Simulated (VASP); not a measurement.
These are optB86b-vdW, VASP's PBE PAW potentials (set 64) (plane waves; VASP 6.6.1) values and carry that method's errors.

The input files of a VASP run:

File POSCAR:
```
Li
1
   -1.7450000000     1.7450000000     1.7450000000
    1.7450000000    -1.7450000000     1.7450000000
    1.7450000000     1.7450000000    -1.7450000000
Li
1
Direct
  0.0000000000   0.0000000000   0.0000000000
```

**KPOINTS**
```
kpoints
0
Gamma
  13 13 13
0 0 0
```

**INCAR**
```
LUSE_VDW = .True.
LASPH = .True.   # aspherical one-centre terms
LWAVE = .False.
SYSTEM = Li
NSW = 60   # most ionic steps
AGGAC = 0.0
GGA = MK
PARAM1 = 0.1234
LCHARG = .False.
IBRION = 2
ISMEAR = 1
EDIFF = 1E-6
NELM = 100   # most electronic steps
SIGMA = 0.1
ALGO = Normal   # blocked Davidson
ENCUT = 520   # plane-wave cut-off (eV)
ISIF = 3
LREAL = .False.
EDIFFG = -0.01
PREC = Accurate
PARAM2 = 1.0
```

POTCAR, in this order: Li_sv (PBE.64 set). Program: vasp_std.

The run wrote:

OSZICAR:
```
       N       E                     dE             d eps       ncg     rms          rms(c)
DAV:   1     0.141837500271E+01    0.14184E+01   -0.70190E+02   845   0.415E+02
DAV:   2    -0.916234205132E+00   -0.23346E+01   -0.22630E+01  1195   0.589E+01
DAV:   3    -0.100983748310E+01   -0.93603E-01   -0.93572E-01  1065   0.857E+00
DAV:   4    -0.101264757110E+01   -0.28101E-02   -0.27982E-02  1135   0.129E+00
DAV:   5    -0.101267671532E+01   -0.29144E-04   -0.29144E-04  1060   0.119E-01    0.272E-01
DAV:   6    -0.101284617933E+01   -0.16946E-03   -0.43310E-04   940   0.220E-01    0.162E-01
DAV:   7    -0.101324194225E+01   -0.39576E-03   -0.11563E-03   900   0.351E-01    0.222E-02
DAV:   8    -0.101329874251E+01   -0.56800E-04   -0.33297E-04  1195   0.172E-01    0.150E-02
DAV:   9    -0.101329687984E+01    0.18627E-05   -0.49553E-06   995   0.234E-02    0.413E-03
DAV:  10    -0.101329451570E+01    0.23641E-05   -0.12181E-06   930   0.152E-02    0.328E-03
DAV:  11    -0.101329648360E+01   -0.19679E-05   -0.26550E-07   470   0.639E-03    0.212E-04
DAV:  12    -0.101329649934E+01   -0.15740E-07   -0.67018E-08   440   0.306E-03
   1 F= -.10132965E+01 E0= -.10132934E+01  d E =-.101330E+01
       N       E                     dE             d eps       ncg     rms          rms(c)
DAV:   1    -0.101418705053E+01   -0.89057E-03   -0.82480E-03  1180   0.968E-01    0.191E-01
DAV:   2    -0.101410560303E+01    0.81448E-04   -0.16079E-03   980   0.379E-01    0.134E-01
DAV:   3    -0.101397191434E+01    0.13369E-03   -0.48377E-04  1315   0.212E-01    0.590E-02
DAV:   4    -0.101401143757E+01   -0.39523E-04   -0.83652E-05  1000   0.102E-01    0.722E-03
DAV:   5    -0.101401439396E+01   -0.29564E-05   -0.12562E-05  1085   0.339E-02    0.111E-03
DAV:   6    -0.101401651133E+01   -0.21174E-05   -0.17995E-07   445   0.629E-03    0.121E-04
DAV:   7    -0.101401674581E+01   -0.23448E-06   -0.50343E-08   435   0.296E-03
   2 F= -.10140167E+01 E0= -.10140140E+01  d E =-.720246E-03
       N       E                     dE             d eps       ncg     rms          rms(c)
DAV:   1    -0.101630709047E+01   -0.22906E-02   -0.73428E-02  1145   0.296E+00    0.564E-01
DAV:   2    -0.101561255004E+01    0.69454E-03   -0.14935E-02   935   0.115E+00    0.399E-01
DAV:   3    -0.101468909061E+01    0.92346E-03   -0.45123E-03  1330   0.641E-01    0.191E-01
DAV:   4    -0.101489632842E+01   -0.20724E-03   -0.72837E-04  1020   0.310E-01    0.221E-02
DAV:   5    -0.101491542030E+01   -0.19092E-04   -0.12467E-04  1120   0.107E-01    0.470E-03
DAV:   6    -0.101492549771E+01   -0.10077E-04   -0.25988E-06   935   0.212E-02    0.665E-04
DAV:   7    -0.101492603369E+01   -0.53598E-06   -0.14162E-07   440   0.562E-03
   3 F= -.10149260E+01 E0= -.10149247E+01  d E =-.162953E-02
```

File OUTCAR:
```
------------------------ aborting loop because EDIFF is reached ----------------------------------------
  FORCE on cell =-STRESS in cart. coord.  units (eV):
  Direction    XX          YY          ZZ          XY          YZ          ZX
  --------------------------------------------------------------------------------------
  Total        0.0003597      0.0003597      0.0003597      0.0000000      0.0000000     -0.0000000
  in kB        0.0283171      0.0283171      0.0283171      0.0000000      0.0000000     -0.0000000
  external PRESSURE =       0.0283171 kB  Pullay stress =       0.0000000 kB
  volume of cell :       20.35
      direct lattice vectors                 reciprocal lattice vectors
    -1.719990592  1.719990592  1.719990592     0.000000000  0.290699264  0.290699264
     1.719990592 -1.719990592  1.719990592     0.290699264  0.000000000  0.290699264
     1.719990592  1.719990592 -1.719990592     0.290699264  0.290699264  0.000000000
 POSITION                                       TOTAL-FORCE (eV/Angst)
 -----------------------------------------------------------------------------------
      0.00000      0.00000      0.00000        -0.000000      0.000000     -0.000000
 -----------------------------------------------------------------------------------
    total drift:                               -0.000000     -0.000000      0.000000
  FREE ENERGIE OF THE ION-ELECTRON SYSTEM (eV)
  ---------------------------------------------------
  free  energy   TOTEN  =        -1.0149260337 eV

  energy  without entropy=       -1.0149220169  energy(sigma->0) =       -1.01492469

 reached required accuracy - stopping structural energy minimisation
```
(Selected blocks of OUTCAR.)

File CONTCAR:
```
Li
   1.00000000000000
    -1.7199905921226823    1.7199905921226823    1.7199905921226823
     1.7199905921226823   -1.7199905921226823    1.7199905921226823
     1.7199905921226823    1.7199905921226823   -1.7199905921226823
  Li
     1
Direct
     0.0000000000000000    0.0000000000000000    0.0000000000000000
```

OUTCAR:
```
 val. band max:        0.6614005174   @ k =  -0.3846   0.4615   0.0769

 cond. band min:       0.7089833665   @ k =   0.4615   0.0000   0.0000


 Fermi energy:         0.6977499891

 k-point     1 :       0.0000    0.0000    0.0000
  band No.  band energies     occupation
      1     -45.8846      2.00000
      2      -2.9202      2.00000
      3      15.2439      0.00000
      4      15.2440      0.00000
      5      15.2440      0.00000

 k-point     2 :       0.0769    0.0000    0.0000
  band No.  band energies     occupation
      1     -45.8833      2.00000
      2      -2.8082      2.00000
      3      14.4805      0.00000
      4      14.7035      0.00000
      5      15.0475      0.00000

 k-point     3 :       0.1538    0.0000    0.0000
  band No.  band energies     occupation
      1     -45.8803      2.00000
      2      -2.4720      2.00000
      3      12.3964      0.00000
      4      13.6677      0.00000
      5      14.5115      0.00000

 k-point     4 :       0.2308    0.0000    0.0000
  band No.  band energies     occupation
      1     -45.8761      2.00000
      2      -1.9121      2.00000
      3       9.9310      0.00000
      4      12.6713      0.00000
      5      13.8265      0.00000

 k-point     5 :       0.3077    0.0000    0.0000
  band No.  band energies     occupation
      1     -45.8715      2.00000
      2      -1.1371      2.00000
      3       7.5990      0.00000
      4      11.8754      0.00000
      5      13.1948      0.00000

 k-point     6 :       0.3846    0.0000    0.0000
  band No.  band energies     occupation
      1     -45.8677      2.00000
      2      -0.1893      2.00000
      3       5.5793      0.00000
      4      11.3304      0.00000
      5      12.7326      0.00000

 k-point     7 :       0.4615    0.0000    0.0000
  band No.  band energies     occupation
      1     -45.8656      2.00000
      2       0.7090      0.81119
      3       4.1376      0.00000
...
```

Energy and stress use the plane-wave basis of the starting cell.

The compound is Li in the bcc structure. This run relaxes it. Li is a metal: the valence and conduction band edges in OUTCAR are only levels near the Fermi energy on the finite k-mesh, and the space between them is no real gap. Symmetry was kept, so distortions that lower it aren't found.
